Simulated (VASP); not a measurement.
Consider the following.

```
CELL_PARAMETERS angstrom
     -1.25992     1.25992     1.25992
      1.25992    -1.25992     1.25992
      1.25992     1.25992    -1.25992
ATOMIC_POSITIONS crystal
  O  0.00000 0.00000 0.00000
```

The numbers are results of r2SCAN meta-GGA, VASP's PBE PAW potentials (set 64) (plane waves; VASP), not measurements. Settings: 520 eV cut-off, 13×13×13 Γ-centred mesh, Gaussian smearing of 0.050 eV, potentials O, no spin polarisation (magnetic states weren't tried).

Energy and stress use the plane-wave basis of the starting cell.

Question: The ions, cell shape and volume are relaxed. Give the cell that the relaxation ends in.

Answer: 
```
CELL_PARAMETERS angstrom
     -1.23092     1.23092     1.23092
      1.23092    -1.23092     1.23092
      1.23092     1.23092    -1.23092
ATOMIC_POSITIONS crystal
  O  0.00000 0.00000 0.00000
```
Space group Im-3m (229), at a tolerance of 0.03 Å.

Question: How do energy and volume change from the first to the last step?

Answer: The energy (σ→0) changes by -18.9 meV/atom and the volume by -6.7 %, in 3 ionic steps.

The structure was generated: O was put into the bcc type (Im-3m), which need not be its known phase. This run relaxes it. Symmetry was kept, so distortions that lower it aren't found.
